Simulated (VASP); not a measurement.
# YAu (Pm-3m) in VASP: further runs

The runs below take YAu through single point, with PBEsol.

Everything below comes from runs of VASP 6.6.1. Logs are shortened: lines on timing, memory, paths and dates and some standing lists are left out, and cuts for length are marked.

### Step 1. The cell of the first run

It takes space group Pm-3m (No. 221, cubic). Conventional cell: a = 3.586 Å, b = 3.586 Å, c = 3.586 Å, α = 90.00°, β = 90.00°, γ = 90.00°. Within 4.1 Å of Y (site symmetry m-3m) lie 8 Au at 3.11 Å and 6 Y at 3.59 Å. Au (site symmetry m-3m) has 8 Y at 3.11 Å and 6 Au at 3.59 Å within 4.1 Å.

### Step 2. Single point, PBEsol

Input file INCAR:

```
PREC = Accurate
ENCUT = 500
EDIFF = 1E-6
ISMEAR = 0
SIGMA = 0.05
LREAL = F
LASPH = T
NELM = 120
ALGO = Normal
ISIF = 2
LWAVE = F
LCHARG = F
GGA = PS
NBANDS = 18
GGA_COMPAT = F
```

Input file KPOINTS:

```
Automatic mesh
0
Gamma
  10 10 10
```

Input file POSCAR:

```
YAu
1.0
    3.5856991019      0.0000000000      0.0000000000
    0.0000000000      3.5856991019      0.0000000000
    0.0000000000      0.0000000000      3.5856991019
Y Au
1 1
Direct
    0.0000000000      0.0000000000      0.0000000000
    0.5000000000      0.5000000000      0.5000000000
```

Potentials or basis: VASP PAW PBE potentials, release 64 (Y_sv, Au).

Run with:

```
> cat potpaw_PBE.64/Y_sv/POTCAR potpaw_PBE.64/Au/POTCAR > POTCAR
> mpirun -np 1 vasp_std > vasp.out
```

OUTCAR:

```text
PREC = Accurate
   ENCUT = 500
   EDIFF = 1E-6
   ISMEAR = 0
   LREAL = F
   LASPH = T
   NELM = 120
   ISIF = 2
   GGA = PS

 ion  position               nearest neighbor table
   1  0.000  0.000  0.000-   2 3.11   2 3.11   2 3.11   2 3.11   2 3.11   2 3.11   2 3.11   2 3.11

   2  0.500  0.500  0.500-   1 3.11   1 3.11   1 3.11   1 3.11   1 3.11   1 3.11   1 3.11   1 3.11

  LATTYP: Found a simple cubic cell.
 ALAT       =     3.5856991019

  Lattice vectors:

 A1 = (   3.5856991019,   0.0000000000,   0.0000000000)
 A2 = (   0.0000000000,   3.5856991019,   0.0000000000)
 A3 = (   0.0000000000,   0.0000000000,   3.5856991019)

Analysis of symmetry for initial positions (statically):
=====================================================================
 Subroutine PRICEL returns:
 Original cell was already a primitive cell.

 Routine SETGRP: Setting up the symmetry group for a
 simple cubic supercell.

 Subroutine GETGRP returns: Found 48 space group operations
 (whereof 48 operations were pure point group operations)
 out of a pool of 48 trial point group operations.

The static configuration has the point symmetry O_h .

Analysis of symmetry for dynamics (positions and initial velocities):
=====================================================================
 Subroutine PRICEL returns:
 Original cell was already a primitive cell.

 Routine SETGRP: Setting up the symmetry group for a
 simple cubic supercell.

 Subroutine GETGRP returns: Found 48 space group operations
 (whereof 48 operations were pure point group operations)
 out of a pool of 48 trial point group operations.

The dynamic configuration has the point symmetry O_h .

 Subroutine INISYM returns: Found 48 space group operations
 (whereof 48 operations are pure point group operations),
 and found     1 'primitive' translations

----------------------------------------------------------------------------------------

                                     Primitive cell

  volume of cell :      46.1022

  direct lattice vectors                    reciprocal lattice vectors
     3.585699102  0.000000000  0.000000000     0.278885643  0.000000000  0.000000000
     0.000000000  3.585699102  0.000000000     0.000000000  0.278885643  0.000000000
     0.000000000  0.000000000  3.585699102     0.000000000  0.000000000  0.278885643

  length of vectors
[... 79 lines left out ...]
   LASPH  =      T    aspherical Exc in radial PAW
   ENCUT  =  500.0 eV  36.75 Ry    6.06 a.u.   6.54  6.54  6.54*2*pi/ulx,y,z
   NELM   =    120;   NELMIN=  2; NELMDL= -5     # of ELM steps
   EDIFF  = 0.1E-05   stopping-criterion for ELM
   LREAL  =      F    real-space projection
   EDIFFG = 0.1E-04   stopping-criterion for IOM
   NSW    =      0    number of steps for IOM
   IBRION =     -1    ionic relax: 0-MD 1-quasi-New 2-CG
   NFREE  =      0    steps in history (QN), initial steepest desc. (CG)
   ISIF   =      2    stress and relaxation
   ISYM   =      2    0-nonsym 1-usesym 2-fastsym
   POTIM  = 0.5000    time-step for ionic-motion
   TEBEG  =    0.0;   TEEND  =   0.0 temperature during run
   PSTRESS=    0.0 pullay stress
   NELECT =      22.0000    total number of electrons
   NUPDOWN=      -1.0000    fix difference up-down
   EMIN   =  10.00;   EMAX   =-10.00  energy-range for DOS
   EFERMI =   0.00;   METHOD = LEGACY
   ISMEAR =     0;   SIGMA  =   0.05  broadening in eV -4-tet -1-fermi 0-gaus
   EFERMI_NEDOS =   21; number of points for ismear=-14 and -15
   IALGO  =     38    algorithm
   IMIX   =      4    mixing-type and parameters
     AMIX     =   0.40;   BMIX     =  1.00
     AMIX_MAG =   1.60;   BMIX_MAG =  1.00
  volume/ion in A,a.u.               =      23.05       155.56
  Fermi-wavevector in a.u.,A,eV,Ry     =   1.279308  2.417542 22.267699  1.636630
  Thomas-Fermi vector in A             =   2.411801
   LORBIT       =      0    0 simple, 1 ext, 2 COOP (PROOUT), +10 PAW based schemes
   GGA     = PS    functional components
   LHFCALC =     F    Hartree Fock is set to
   AEXX    =    0.0000 exact exchange contribution
   IVDW    =     0    specifies the selected vdW correction
   LEPSILON=     F    determine dielectric tensor
   LRPA    =     F    only Hartree local field effects (RPA)
 non-spin polarized calculation
 Gauss-broadening in eV      SIGMA  =   0.05
  energy-cutoff  :      500.00
  volume of cell :       46.10
 maximum number of plane-waves:      1189
 NGX is ok and might be reduce to    28
   NGX = 13   NGY = 13   NGZ = 13

 number of electron      21.9999996 magnetization

 Free energy of the ion-electron system (eV)
  ---------------------------------------------------
  ext. energy  EPLUGINS =         0.00000000
  ---------------------------------------------------
  free energy    TOTEN  =       -12.47571464 eV

  energy without entropy =      -12.47518518  energy(sigma->0) =      -12.47544991

 E-fermi :   6.0083     XC(G=0): -11.1066

 val. band max:        6.0069083578   @ k =   0.5000   0.0000   0.0000
 cond. band min:       6.0296819235   @ k =   0.3000   0.3000   0.3000
 fundamental gap:      0.0227735657
 Fermi energy:         6.0082842944

 k-point     1 :       0.0000    0.0000    0.0000
  band No.  band energies     occupation
      1     -36.9924      2.00000
      2     -16.8577      2.00000
      3     -16.8577      2.00000
      4     -16.8577      2.00000
      5      -1.5055      2.00000
      6       0.4438      2.00000
[... 481 lines left out ...]
      5      -0.0243      2.00000
      6       0.8131      2.00000
[... 10 lines left out ...]
     17      14.0445      0.00000
     18      15.1994      0.00000

 [... further k-points ...]

------------------------ aborting loop because EDIFF is reached ----------------------------------------

  FORCE on cell =-STRESS in cart. coord.  units (eV):
  Direction    XX          YY          ZZ          XY          YZ          ZX
  --------------------------------------------------------------------------------------
  -------------------------------------------------------------------------------------
  Total       -0.7909726     -0.7909726     -0.7909726      0.0000000      0.0000000     -0.0000000
  in kB      -27.4884644    -27.4884644    -27.4884644      0.0000000      0.0000000     -0.0000000
  external PRESSURE =     -27.4884644 kB  Pullay stress =       0.0000000 kB

 VOLUME and BASIS-vectors are now :
 -----------------------------------------------------------------------------
  energy-cutoff  :      500.00
  volume of cell :       46.10
      direct lattice vectors                 reciprocal lattice vectors
     3.585699102  0.000000000  0.000000000     0.278885643  0.000000000  0.000000000
     0.000000000  3.585699102  0.000000000     0.000000000  0.278885643  0.000000000
     0.000000000  0.000000000  3.585699102     0.000000000  0.000000000  0.278885643

 POSITION                                       TOTAL-FORCE (eV/Angst)
 -----------------------------------------------------------------------------------
      0.00000      0.00000      0.00000         0.000000      0.000000      0.000000
      1.79285      1.79285      1.79285         0.000000      0.000000      0.000000
 -----------------------------------------------------------------------------------
    total drift:                                0.000000      0.000000      0.000000

  FREE ENERGIE OF THE ION-ELECTRON SYSTEM (eV)
  ---------------------------------------------------
  free  energy   TOTEN  =       -12.4757146396 eV

  energy  without entropy=      -12.4751851795  energy(sigma->0) =      -12.47544991
```

It took 33 s on 1 thread of Intel Xeon 8481C, shared host; peak memory 0.2 GiB.

What came out:

| Item | Value |
| --- | --- |
| Free energy | -12.4757 eV |
| Pressure | -2.7 GPa |
| Band gap on the k mesh | zero (bands 11 and 12 overlap by 2.59 eV) |

Caveat: the PAW data sets were made with another functional, which shifts forces and pressure a little; spin-orbit coupling is left out, which moves the levels of the heavy elements.

### Step 3. Single point, PBEsol (22.42 Å³/atom)

This run uses another cell than the first one, of 22.42 Å³/atom.

Input file INCAR:

```
ALGO     = Normal         # electronic algorithm
EDIFF    = 1E-6           # SCF threshold, eV
ENCUT    = 500            # plane-wave cutoff, eV
GGA      = PS             # functional
GGA_COMPAT= False        
ISIF     = 2              # what is computed and relaxed
ISMEAR   = 0              # smearing method
LASPH    = True           # aspherical terms in the spheres
LCHARG   = False          # write CHGCAR
LREAL    = False          # projectors in reciprocal space
LWAVE    = False          # write WAVECAR
NBANDS   = 18             # bands
NELM     = 120            # most SCF steps
PREC     = Accurate       # precision mode
SIGMA    = 0.05           # smearing width, eV
```

Input file KPOINTS:

```
k-points
0
Gamma
  10 10 10
```

Input file POSCAR:

```
YAu
1.0
    3.5525661966      0.0000000000      0.0000000000
    0.0000000000      3.5525661966      0.0000000000
    0.0000000000      0.0000000000      3.5525661966
Y Au
1 1
Direct
    0.0000000000      0.0000000000      0.0000000000
    0.5000000000      0.5000000000      0.5000000000
```

Potentials or basis: VASP PAW PBE potentials, release 64 (Y_sv, Au).

Run with:

```
> cat potpaw_PBE.64/Y_sv/POTCAR potpaw_PBE.64/Au/POTCAR > POTCAR
> mpirun -np 1 vasp_std > vasp.out
```

OUTCAR:

```text
EDIFF = 1E-6
   ENCUT = 500
   GGA = PS
   ISIF = 2
   ISMEAR = 0
   LASPH = True
   LREAL = False
   NELM = 120
   PREC = Accurate

 ion  position               nearest neighbor table
   1  0.000  0.000  0.000-   2 3.08   2 3.08   2 3.08   2 3.08   2 3.08   2 3.08   2 3.08   2 3.08

   2  0.500  0.500  0.500-   1 3.08   1 3.08   1 3.08   1 3.08   1 3.08   1 3.08   1 3.08   1 3.08

  LATTYP: Found a simple cubic cell.
 ALAT       =     3.5525661966

  Lattice vectors:

 A1 = (   3.5525661966,   0.0000000000,   0.0000000000)
 A2 = (   0.0000000000,   3.5525661966,   0.0000000000)
 A3 = (   0.0000000000,   0.0000000000,   3.5525661966)

Analysis of symmetry for initial positions (statically):
=====================================================================
 Subroutine PRICEL returns:
 Original cell was already a primitive cell.

 Routine SETGRP: Setting up the symmetry group for a
 simple cubic supercell.

 Subroutine GETGRP returns: Found 48 space group operations
 (whereof 48 operations were pure point group operations)
 out of a pool of 48 trial point group operations.

The static configuration has the point symmetry O_h .

Analysis of symmetry for dynamics (positions and initial velocities):
=====================================================================
 Subroutine PRICEL returns:
 Original cell was already a primitive cell.

 Routine SETGRP: Setting up the symmetry group for a
 simple cubic supercell.

 Subroutine GETGRP returns: Found 48 space group operations
 (whereof 48 operations were pure point group operations)
 out of a pool of 48 trial point group operations.

The dynamic configuration has the point symmetry O_h .

 Subroutine INISYM returns: Found 48 space group operations
 (whereof 48 operations are pure point group operations),
 and found     1 'primitive' translations

----------------------------------------------------------------------------------------

[... 111 lines left out ...]
     AMIX     =   0.40;   BMIX     =  1.00
     AMIX_MAG =   1.60;   BMIX_MAG =  1.00
  volume/ion in A,a.u.               =      22.42       151.28
  Fermi-wavevector in a.u.,A,eV,Ry     =   1.291240  2.440089 22.684994  1.667300
  Thomas-Fermi vector in A             =   2.423022
   LORBIT       =      0    0 simple, 1 ext, 2 COOP (PROOUT), +10 PAW based schemes
   GGA     = PS    functional components
   LHFCALC =     F    Hartree Fock is set to
   AEXX    =    0.0000 exact exchange contribution
   IVDW    =     0    specifies the selected vdW correction
   LEPSILON=     F    determine dielectric tensor
   LRPA    =     F    only Hartree local field effects (RPA)
 non-spin polarized calculation
 Gauss-broadening in eV      SIGMA  =   0.05
  energy-cutoff  :      500.00
  volume of cell :       44.84
 maximum number of plane-waves:      1153
 NGX is ok and might be reduce to    28
   NGX = 13   NGY = 13   NGZ = 13

 number of electron      22.0000003 magnetization

 Free energy of the ion-electron system (eV)
  ---------------------------------------------------
  ext. energy  EPLUGINS =         0.00000000
  ---------------------------------------------------
  free energy    TOTEN  =       -12.48734735 eV

  energy without entropy =      -12.48681610  energy(sigma->0) =      -12.48708172

 E-fermi :   6.2578     XC(G=0): -11.2448

 val. band max:        6.2355470375   @ k =   0.5000   0.5000   0.5000
 cond. band min:       6.2832789043   @ k =   0.3000   0.3000   0.3000
 fundamental gap:      0.0477318669
 Fermi energy:         6.2578290977

 k-point     1 :       0.0000    0.0000    0.0000
  band No.  band energies     occupation
      1     -36.6548      2.00000
      2     -16.5194      2.00000
      3     -16.5194      2.00000
      4     -16.5194      2.00000
      5      -1.3877      2.00000
      6       0.5498      2.00000
[... 481 lines left out ...]
      5       0.1326      2.00000
      6       0.9384      2.00000
[... 10 lines left out ...]
     17      14.5358      0.00000
     18      15.6995      0.00000

 [... further k-points ...]

------------------------ aborting loop because EDIFF is reached ----------------------------------------

  FORCE on cell =-STRESS in cart. coord.  units (eV):
  Direction    XX          YY          ZZ          XY          YZ          ZX
  --------------------------------------------------------------------------------------
  -------------------------------------------------------------------------------------
  Total       -0.0660939     -0.0660939     -0.0660939      0.0000000      0.0000000      0.0000000
  in kB       -2.3618137     -2.3618137     -2.3618137      0.0000000      0.0000000      0.0000000
  external PRESSURE =      -2.3618137 kB  Pullay stress =       0.0000000 kB

 VOLUME and BASIS-vectors are now :
 -----------------------------------------------------------------------------
  energy-cutoff  :      500.00
  volume of cell :       44.84
      direct lattice vectors                 reciprocal lattice vectors
     3.552566197  0.000000000  0.000000000     0.281486662  0.000000000  0.000000000
     0.000000000  3.552566197  0.000000000     0.000000000  0.281486662  0.000000000
     0.000000000  0.000000000  3.552566197     0.000000000  0.000000000  0.281486662

 POSITION                                       TOTAL-FORCE (eV/Angst)
 -----------------------------------------------------------------------------------
      0.00000      0.00000      0.00000         0.000000      0.000000      0.000000
      1.77628      1.77628      1.77628         0.000000      0.000000      0.000000
 -----------------------------------------------------------------------------------
    total drift:                                0.000000      0.000000      0.000000

  FREE ENERGIE OF THE ION-ELECTRON SYSTEM (eV)
  ---------------------------------------------------
  free  energy   TOTEN  =       -12.4873473458 eV

  energy  without entropy=      -12.4868160999  energy(sigma->0) =      -12.48708172
```

Run time: 33 s. Hardware: 1 thread of Intel Xeon (Emerald Rapids), shared host; peak memory 0.2 GiB.

Results:

```yaml
Free_energy: -12.4873 eV
Pressure: -0.2 GPa
Band_gap_on_the_k_mesh: zero (bands 11 and 12 overlap by 2.70 eV)
```

Caveat: the PAW data sets were made with another functional, which shifts forces and pressure a little; spin-orbit coupling is left out, which moves the levels of the heavy elements.

(Part 1 of 2 ends here.)

The gap in the log of VASP goes by the Fermi energy; the results here count the filled bands.